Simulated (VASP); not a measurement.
# ThS (I4/mmm) in VASP: single point with PBEsol

Aim: the single point of ThS with PBEsol.

All numbers are computed with VASP 6.6.1; they aren't measurements. Logs are shortened: lines on timing, memory, paths and dates and some standing lists are left out, and cuts for length are marked.

### 1 The cell of the first run

It takes space group I4/mmm (No. 139, tetragonal). Conventional cell: a = 3.998 Å, b = 3.998 Å, c = 5.753 Å, α = 90.00°, β = 90.00°, γ = 90.00°. Within 3.7 Å of Th (site symmetry 4/mmm) lie 6 S at 2.83 to 2.88 Å. S (site symmetry 4/mmm) has 6 Th at 2.83 to 2.88 Å within 3.7 Å.

### 2 Single point, PBEsol (engineering shear strain xy +0.0000, normal strain along z +0.0175)

INCAR reads:

```
ALGO     = Normal         # electronic algorithm
EDIFF    = 1E-6           # SCF threshold, eV
ENCUT    = 520            # plane-wave cutoff, eV
GGA      = PS             # functional
ISIF     = 2              # what is computed and relaxed
ISMEAR   = 0              # smearing method
LASPH    = T              # aspherical terms in the spheres
LCHARG   = F              # write CHGCAR
LREAL    = F              # projectors in reciprocal space
LWAVE    = F              # write WAVECAR
NBANDS   = 16             # bands
NELM     = 100            # most SCF steps
PREC     = Accurate       # precision mode
SIGMA    = 0.15           # smearing width, eV
```

KPOINTS reads:

```
k-points
0
Gamma
  14 14 14
```

POSCAR reads:

```
ThS
1.0
    0.0000000000      2.8271253316      2.8766000249
    2.8271253316      0.0000000000      2.8766000249
    2.8271253316      2.8271253316      0.0000000000
Th S
1 1
Direct
    0.5000000000      0.5000000000      0.5000000000
    0.0000000000      0.0000000000      0.0000000000
```

Potentials or basis: VASP PAW PBE potentials, release 64 (Th, S).

Command:

```sh
$ cat potpaw_PBE.64/Th/POTCAR potpaw_PBE.64/S/POTCAR > POTCAR
$ mpirun -np 1 vasp_std > vasp.out
```

OUTCAR:

```text
EDIFF = 1E-6
   ENCUT = 520
   GGA = PS
   ISIF = 2
   ISMEAR = 0
   LASPH = T
   LREAL = F
   NELM = 100
   PREC = Accurate

 ion  position               nearest neighbor table
   1  0.500  0.500  0.500-   2 2.83   2 2.83   2 2.83   2 2.83   2 2.88   2 2.88
   2  0.000  0.000  0.000-   1 2.83   1 2.83   1 2.83   1 2.83   1 2.88   1 2.88

  LATTYP: Found a body centered tetragonal cell.
 ALAT       =     3.9981589865
 C/A-ratio  =     1.4389622997

  Lattice vectors:

 A1 = (  -2.8271253316,   0.0000000000,   2.8766000249)
 A2 = (   2.8271253316,   0.0000000000,   2.8766000249)
 A3 = (   0.0000000000,   2.8271253316,  -2.8766000249)

Analysis of symmetry for initial positions (statically):
=====================================================================
 Subroutine PRICEL returns:
 Original cell was already a primitive cell.

 Routine SETGRP: Setting up the symmetry group for a
 body centered tetragonal supercell.

 Subroutine GETGRP returns: Found 16 space group operations
 (whereof 16 operations were pure point group operations)
 out of a pool of 16 trial point group operations.

The static configuration has the point symmetry D_4h.

Analysis of symmetry for dynamics (positions and initial velocities):
=====================================================================
 Subroutine PRICEL returns:
 Original cell was already a primitive cell.

 Routine SETGRP: Setting up the symmetry group for a
 body centered tetragonal supercell.

 Subroutine GETGRP returns: Found 16 space group operations
 (whereof 16 operations were pure point group operations)
 out of a pool of 16 trial point group operations.

The dynamic configuration has the point symmetry D_4h.

 Subroutine INISYM returns: Found 16 space group operations
 (whereof 16 operations are pure point group operations),
 and found     1 'primitive' translations

----------------------------------------------------------------------------------------

                                     Primitive cell

  volume of cell :      45.9832

  direct lattice vectors                    reciprocal lattice vectors
     0.000000000  2.827125332  2.876600025    -0.176858095  0.176858095  0.173816309
     2.827125332  0.000000000  2.876600025     0.176858095 -0.176858095  0.173816309
     2.827125332  2.827125332  0.000000000     0.176858095  0.176858095 -0.173816309

  length of vectors
     4.033294602  4.033294602  3.998158986     0.304581156  0.304581156  0.304581156

  position of ions in fractional coordinates (direct lattice)
     0.500000000  0.500000000  0.500000000
     0.000000000  0.000000000  0.000000000

  ion indices of the primitive-cell ions
   primitive index   ion index
                 1           1
                 2           2

----------------------------------------------------------------------------------------

 KPOINTS: k-points

Automatic generation of k-mesh.
 Grid dimensions read from file:
 generate k-points for:   14   14   14

 Generating k-lattice:

  Cartesian coordinates                     Fractional coordinates (reciprocal lattice)
    -0.012632721  0.012632721  0.012415451     0.071428571  0.000000000  0.000000000
     0.012632721 -0.012632721  0.012415451     0.000000000  0.071428571  0.000000000
     0.012632721  0.012632721 -0.012415451     0.000000000  0.000000000  0.071428571

  Length of vectors
     0.021755797  0.021755797  0.021755797

  Shift w.r.t. Gamma in fractional coordinates (k-lattice)
     0.000000000  0.000000000  0.000000000

 Subroutine IBZKPT returns following result:
 ===========================================

 Found    244 irreducible k-points:

 Following reciprocal coordinates:
            Coordinates               Weight
  0.000000  0.000000  0.000000      1.000000
  0.071429  0.000000  0.000000      8.000000
  0.142857  0.000000  0.000000      8.000000
  0.214286  0.000000  0.000000      8.000000
  0.285714  0.000000  0.000000      8.000000
  0.357143  0.000000  0.000000      8.000000
[... 16 lines left out ...]
  0.214286  0.142857  0.000000      8.000000
  0.285714  0.142857  0.000000      8.000000
 [... further k-points ...]
   k-points           NKPTS =    244   k-points in BZ     NKDIM =    244   number of bands    NBANDS=     16
   number of dos      NEDOS =    301   number of ions     NIONS =      2
   total plane-waves  NPLWV =  27000
   dimension x,y,z NGX =    30 NGY =   30 NGZ =   30
   dimension x,y,z NGXF=    60 NGYF=   60 NGZF=   60
   ions per type =               1   1
   NGX,Y,Z   is equivalent  to a cutoff of  12.37, 12.37, 12.47 a.u.
   NGXF,Y,Z  is equivalent  to a cutoff of  24.73, 24.73, 24.95 a.u.
 SYSTEM =  unknown system
   PREC   = accura    normal or accurate (medium, high low for compatibility)
   ISTART =      0    job   : 0-new  1-cont  2-samecut
   ICHARG =      2    charge: 1-file 2-atom 10-const
   ISPIN  =      1    spin polarized calculation?
   LNONCOLLINEAR =      F non collinear calculations
   LSORBIT =      F    spin-orbit coupling
   LASPH  =      T    aspherical Exc in radial PAW
   ENCUT  =  520.0 eV  38.22 Ry    6.18 a.u.   7.50  7.50  7.43*2*pi/ulx,y,z
   NELM   =    100;   NELMIN=  2; NELMDL= -5     # of ELM steps
   EDIFF  = 0.1E-05   stopping-criterion for ELM
   LREAL  =      F    real-space projection
   EDIFFG = 0.1E-04   stopping-criterion for IOM
   NSW    =      0    number of steps for IOM
   IBRION =     -1    ionic relax: 0-MD 1-quasi-New 2-CG
   NFREE  =      0    steps in history (QN), initial steepest desc. (CG)
   ISIF   =      2    stress and relaxation
   ISYM   =      2    0-nonsym 1-usesym 2-fastsym
   POTIM  = 0.5000    time-step for ionic-motion
   TEBEG  =    0.0;   TEEND  =   0.0 temperature during run
   PSTRESS=    0.0 pullay stress
   NELECT =      18.0000    total number of electrons
   NUPDOWN=      -1.0000    fix difference up-down
   EMIN   =  10.00;   EMAX   =-10.00  energy-range for DOS
   EFERMI =   0.00;   METHOD = LEGACY
   ISMEAR =     0;   SIGMA  =   0.15  broadening in eV -4-tet -1-fermi 0-gaus
   EFERMI_NEDOS =   21; number of points for ismear=-14 and -15
   IALGO  =     38    algorithm
   IMIX   =      4    mixing-type and parameters
     AMIX     =   0.40;   BMIX     =  1.00
     AMIX_MAG =   1.60;   BMIX_MAG =  1.00
  volume/ion in A,a.u.               =      22.99       155.16
  Fermi-wavevector in a.u.,A,eV,Ry     =   1.197565  2.263070 19.512961  1.434162
  Thomas-Fermi vector in A             =   2.333477
   LORBIT       =      0    0 simple, 1 ext, 2 COOP (PROOUT), +10 PAW based schemes
   GGA     = PS    functional components
   LHFCALC =     F    Hartree Fock is set to
   AEXX    =    0.0000 exact exchange contribution
   IVDW    =     0    specifies the selected vdW correction
   LEPSILON=     F    determine dielectric tensor
   LRPA    =     F    only Hartree local field effects (RPA)
 non-spin polarized calculation
 Gauss-broadening in eV      SIGMA  =   0.15
  energy-cutoff  :      520.00
  volume of cell :       45.98
 maximum number of plane-waves:      1267
 NGX is ok and might be reduce to    30
   NGX = 15   NGY = 15   NGZ = 15

 number of electron      18.0000002 magnetization

 Free energy of the ion-electron system (eV)
  ---------------------------------------------------
  ext. energy  EPLUGINS =         0.00000000
  ---------------------------------------------------
  free energy    TOTEN  =       -16.38004261 eV

  energy without entropy =      -16.36549108  energy(sigma->0) =      -16.37276685

 E-fermi :   8.8600     XC(G=0): -11.1450

 val. band max:        8.8597181327   @ k =  -0.3571   0.3571   0.2143
 cond. band min:       8.8645556635   @ k =  -0.3571  -0.0000   0.1429
 fundamental gap:      0.0048375308
 Fermi energy:         8.8600181881

 k-point     1 :       0.0000    0.0000    0.0000
  band No.  band energies     occupation
      1     -31.0129      2.00000
      2      -8.7256      2.00000
      3      -8.7256      2.00000
      4      -8.7001      2.00000
      5      -5.9789      2.00000
      6       4.7100      2.00000
[... 8 lines left out ...]
     15       9.7625      0.00000
     16      11.5573      0.00000

 k-point     2 :       0.0714    0.0000    0.0000
  band No.  band energies     occupation
      1     -31.0098      2.00000
      2      -8.8573      2.00000
      3      -8.7291      2.00000
      4      -8.7123      2.00000
      5      -5.8181      2.00000
      6       4.5363      2.00000
[... 8 lines left out ...]
     15      10.0011      0.00000
     16      11.5662      0.00000

 k-point     3 :       0.1429    0.0000    0.0000
  band No.  band energies     occupation
      1     -31.0010      2.00000
      2      -9.1844      2.00000
      3      -8.7388      2.00000
      4      -8.7279      2.00000
      5      -5.4260      2.00000
      6       4.0286      2.00000
[... 8 lines left out ...]
     15      10.6593      0.00000
     16      11.5798      0.00000

 k-point     4 :       0.2143    0.0000    0.0000
  band No.  band energies     occupation
      1     -30.9881      2.00000
      2      -9.5655      2.00000
      3      -8.7527      2.00000
      4      -8.7496      2.00000
      5      -4.9465      2.00000
      6       3.4025      2.00000
[... 8 lines left out ...]
     15      11.5715      0.00000
     16      11.5904      0.00000
[... 324 lines left out ...]
 k-point    22 :       0.1429    0.1429    0.0000
  band No.  band energies     occupation
      1     -30.9977      2.00000
      2      -9.1321      2.00000
      3      -8.8031      2.00000
      4      -8.8031      2.00000
      5      -5.4099      2.00000
      6       3.4543      2.00000
[... 8 lines left out ...]
     15      11.1064      0.00000
     16      11.5344      0.00000

 k-point    23 :       0.2143    0.1429    0.0000
  band No.  band energies     occupation
      1     -30.9885      2.00000
      2      -9.3607      2.00000
      3      -8.8372      2.00000
      4      -8.8218      2.00000
      5      -5.1650      2.00000
      6       3.1405      2.00000
[... 8 lines left out ...]
     15      11.5229      0.00000
     16      11.5672      0.00000

 k-point    24 :       0.2857    0.1429    0.0000
  band No.  band energies     occupation
      1     -30.9762      2.00000
      2      -9.6517      2.00000
      3      -8.8636      2.00000
      4      -8.8415      2.00000
      5      -4.8588      2.00000
      6       2.8995      2.00000
[... 8 lines left out ...]
     15      11.5074      0.00000
     16      11.8542      0.00000

 [... further k-points ...]

------------------------ aborting loop because EDIFF is reached ----------------------------------------

  FORCE on cell =-STRESS in cart. coord.  units (eV):
  Direction    XX          YY          ZZ          XY          YZ          ZX
  --------------------------------------------------------------------------------------
  -------------------------------------------------------------------------------------
  Total       -0.1036922     -0.1036922     -1.4629586      0.0000000      0.0000000     -0.0000000
  in kB       -3.6129097     -3.6129097    -50.9733298      0.0000000      0.0000000     -0.0000000
  external PRESSURE =     -19.3997164 kB  Pullay stress =       0.0000000 kB

 VOLUME and BASIS-vectors are now :
 -----------------------------------------------------------------------------
  energy-cutoff  :      520.00
  volume of cell :       45.98
      direct lattice vectors                 reciprocal lattice vectors
     0.000000000  2.827125332  2.876600025    -0.176858095  0.176858095  0.173816309
     2.827125332  0.000000000  2.876600025     0.176858095 -0.176858095  0.173816309
     2.827125332  2.827125332  0.000000000     0.176858095  0.176858095 -0.173816309

 POSITION                                       TOTAL-FORCE (eV/Angst)
 -----------------------------------------------------------------------------------
      2.82713      2.82713      2.87660         0.000000      0.000000     -0.000000
      0.00000      0.00000      0.00000         0.000000      0.000000      0.000000
 -----------------------------------------------------------------------------------
    total drift:                               -0.000000     -0.000000      0.000000

  FREE ENERGIE OF THE ION-ELECTRON SYSTEM (eV)
  ---------------------------------------------------
  free  energy   TOTEN  =       -16.3800426096 eV

  energy  without entropy=      -16.3654910842  energy(sigma->0) =      -16.37276685
```

Run time: 1.9 min. Hardware: 1 thread of Intel Xeon Platinum 8488C (Sapphire Rapids), shared host; peak memory 0.35 GiB.

What came out:

| Item | Value |
| --- | --- |
| Free energy | -16.3800 eV |
| Pressure | -1.9 GPa |
| Band gap on the k mesh | zero (bands 9 and 10 overlap by 1.04 eV) |

Stress tensor (GPa, compression positive):
```
-0.36  0.00  0.00
 0.00 -0.36  0.00
 0.00  0.00 -5.10
```

Caveat: the cell differs from its parent crystal (engineering shear strain xy +0.0000, normal strain along z +0.0175); the PAW data sets were made with another functional, which shifts forces and pressure a little; spin-orbit coupling is left out, which moves the levels of the heavy elements.
